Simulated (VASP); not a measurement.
OSZICAR of a VASP run on TiS$_{2}$ (1T layered):

### OSZICAR
```
       N       E                     dE             d eps       ncg     rms          rms(c)
DAV:   1     0.208144130344E+03    0.20814E+03   -0.12193E+04  3208   0.160E+03
DAV:   2    -0.248887277589E+01   -0.21063E+03   -0.20845E+03  3360   0.412E+02
DAV:   3    -0.216586905418E+02   -0.19170E+02   -0.18728E+02  4904   0.108E+02
DAV:   4    -0.221715781596E+02   -0.51289E+00   -0.51247E+00  3904   0.183E+01
DAV:   5    -0.221865025819E+02   -0.14924E-01   -0.14924E-01  5080   0.284E+00    0.222E+01
DAV:   6    -0.209288546548E+02    0.12576E+01   -0.15765E+01  4296   0.384E+01    0.110E+01
DAV:   7    -0.206683224396E+02    0.26053E+00   -0.86157E+00  4400   0.234E+01    0.781E+00
DAV:   8    -0.205009192525E+02    0.16740E+00   -0.15479E+00  4432   0.111E+01    0.220E+00
DAV:   9    -0.205026222677E+02   -0.17030E-02   -0.53968E-02  4344   0.230E+00    0.497E-01
DAV:  10    -0.205024199914E+02    0.20228E-03   -0.82660E-03  4320   0.836E-01    0.157E-01
DAV:  11    -0.205024668902E+02   -0.46899E-04   -0.33413E-04  3832   0.199E-01    0.786E-02
DAV:  12    -0.205024709970E+02   -0.41069E-05   -0.34653E-04  4264   0.186E-01    0.207E-02
DAV:  13    -0.205024690182E+02    0.19788E-05   -0.21706E-05  4136   0.476E-02    0.500E-03
DAV:  14    -0.205024690105E+02    0.77021E-08   -0.14378E-06  2464   0.118E-02
   1 F= -.10237287E+02 E0= -.10237354E+02  d E =-.102373E+02
       N       E                     dE             d eps       ncg     rms          rms(c)
DAV:   1    -0.204896221986E+02    0.12847E-01   -0.10983E-01  3200   0.240E+00    0.252E-01
DAV:   2    -0.204898593334E+02   -0.23713E-03   -0.78133E-03  4400   0.832E-01    0.168E-01
DAV:   3    -0.204897694808E+02    0.89853E-04   -0.71178E-04  4208   0.202E-01    0.102E-01
DAV:   4    -0.204897380045E+02    0.31476E-04   -0.36791E-04  4632   0.175E-01    0.643E-02
DAV:   5    -0.204897275376E+02    0.10467E-04   -0.93541E-05  4152   0.699E-02    0.178E-02
DAV:   6    -0.204897280237E+02   -0.48614E-06   -0.35126E-06  3496   0.146E-02
   2 F= -.10238167E+02 E0= -.10238315E+02  d E =-.880020E-03
       N       E                     dE             d eps       ncg     rms          rms(c)
DAV:   1    -0.204901209217E+02   -0.39338E-03   -0.84387E-05  3264   0.654E-02    0.891E-03
DAV:   2    -0.204901209928E+02   -0.71072E-07   -0.69025E-06  4240   0.252E-02
   3 F= -.10238169E+02 E0= -.10238314E+02  d E =-.881576E-03
       N       E                     dE             d eps       ncg     rms          rms(c)
DAV:   1    -0.204323757588E+02    0.57745E-01   -0.19279E-01  3472   0.598E+00    0.849E-01
DAV:   2    -0.204279321968E+02    0.44436E-02   -0.61739E-02  4280   0.282E+00    0.312E-01
DAV:   3    -0.204260956813E+02    0.18365E-02   -0.21245E-02  4368   0.105E+00    0.188E-01
DAV:   4    -0.204256390869E+02    0.45659E-03   -0.35285E-03  3960   0.600E-01    0.576E-02
DAV:   5    -0.204257181552E+02   -0.79068E-04   -0.33204E-04  4280   0.139E-01    0.403E-02
DAV:   6    -0.204257553966E+02   -0.37241E-04   -0.58138E-05  5072   0.434E-02    0.294E-02
DAV:   7    -0.204257821436E+02   -0.26747E-04   -0.26057E-05  4480   0.356E-02    0.101E-02
DAV:   8    -0.204257908308E+02   -0.86872E-05   -0.30706E-05  5000   0.261E-02    0.582E-03
DAV:   9    -0.204257911923E+02   -0.36158E-06   -0.20290E-06  2888   0.140E-02
   4 F= -.10237780E+02 E0= -.10237971E+02  d E =0.388487E-03
       N       E                     dE             d eps       ncg     rms          rms(c)
DAV:   1    -0.204728655573E+02   -0.47075E-01   -0.89715E-02  3472   0.410E+00    0.580E-01
DAV:   2    -0.204708475268E+02    0.20180E-02   -0.30397E-02  4280   0.196E+00    0.218E-01
DAV:   3    -0.204699263370E+02    0.92119E-03   -0.10368E-02  4416   0.737E-01    0.128E-01
DAV:   4    -0.204697168470E+02    0.20949E-03   -0.16018E-03  4008   0.404E-01    0.389E-02
DAV:   5    -0.204697535829E+02   -0.36736E-04   -0.15473E-04  4328   0.941E-02    0.273E-02
DAV:   6    -0.204697713979E+02   -0.17815E-04   -0.27766E-05  5032   0.303E-02    0.198E-02
DAV:   7    -0.204697839457E+02   -0.12548E-04   -0.13112E-05  4432   0.252E-02    0.642E-03
DAV:   8    -0.204697874707E+02   -0.35250E-05   -0.13039E-05  4648   0.171E-02    0.392E-03
DAV:   9    -0.204697876254E+02   -0.15467E-06   -0.86117E-07  1824   0.932E-03
   5 F= -.10238277E+02 E0= -.10238436E+02  d E =-.108179E-03
```

**Question.** Which electronic solver shows in the log?

**Answer.** It is blocked Davidson (ALGO = Normal, or the opening steps of other solvers). The INCAR had ALGO = Normal.

**Question.** Can the final energy be trusted as converged?

**Answer.** The calculation finished and met its thresholds. It stopped with EDIFF = 1E-6, NELM = 100, NSW = 40 and EDIFFG = -0.02 after 5 ionic steps (LDA (Ceperley-Alder, Perdew-Zunger), plane waves, VASP's LDA PAW potentials (set 64)).

The compound is TiS2 in the 1T layered structure. This run relaxes it under an external pressure of 45 GPa. Symmetry was kept, so distortions that lower it aren't found.
